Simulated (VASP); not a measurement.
Input:

```
CELL_PARAMETERS angstrom
     -0.00470     6.17128     6.17538
      6.17128    -0.00470     6.17538
      3.08329     3.08329     0.00000
ATOMIC_POSITIONS crystal
  Zn 0.00059 0.00059 0.99882
  Zn 0.00172 0.49853 0.99975
  Zn 0.49853 0.00172 0.99975
  Te 0.12513 0.12513 0.24974
  Te 0.11041 0.62973 0.25987
  Te 0.62973 0.11041 0.25987
  Te 0.63532 0.63532 0.22935
  Cd 0.49857 0.49857 0.00286
```

Computed with PBEsol GGA, VASP's PBE PAW potentials (set 64) (plane waves; VASP). Numerical set-up: 400 eV cut-off, 4×4×7 Γ-centred mesh, tetrahedra with Blöchl corrections, potentials Zn Te Cd.

Unless said otherwise, spin-orbit coupling is left out, though it shifts the bands of the heavy elements here.

Problem. Tabulate the total density of states (states/eV per cell) against energy (eV; zero at the valence-band maximum or, without a gap, the Fermi level).

Solution. 
```
E (eV) | DOS (states/eV)
    -9.98 |  0.00
    -9.56 |  0.00
    -9.24 |  0.00
    -8.83 |  0.00
    -8.51 |  0.00
    -8.09 | ############################## 35.1
    -7.78 |  0.00
    -7.36 |  0.00
    -7.05 |  0.00
    -6.63 | ##################### 25.1
    -6.32 |  0.00
    -5.90 |  0.00
    -5.58 |  0.00
    -5.16 |  0.09
    -4.85 | ########## 11.4
    -4.43 | ### 3.96
    -4.12 | ### 2.94
    -3.70 | ## 1.78
    -3.39 | # 0.94
    -2.97 | #### 5.18
    -2.65 | ##### 6.42
    -2.24 | ###### 6.69
    -1.92 | ##### 6.36
    -1.50 | ####### 8.13
    -1.19 | ##### 6.20
    -0.77 | #### 4.44
    -0.46 | ## 2.50
    -0.04 |  0.04
     0.27 |  0.00
     0.69 |  0.00
     1.01 |  0.00
     1.42 |  0.07
     1.74 |  0.33
     2.16 | ## 2.18
     2.47 | ##### 5.71
     2.89 | ###### 6.99
     3.20 | ###### 7.00
     3.62 | ### 3.78
     3.93 | ### 2.97
     4.35 | #### 4.61
```
Each row is the value at a single energy, not an average over the step, so the narrow d peaks (Cd 4d the deeper, Zn 3d the shallower) are caught only in part. Their heights don't show how many states they hold: the three Zn atoms have more d states than the one Cd atom.

Within 2 eV below the valence-band maximum the largest weight inside VASP's projection spheres is Te p.

The structure was generated: CdZn3Te4 was put into an ordered model structure (Amm2), which need not be its known phase. It was relaxed first.
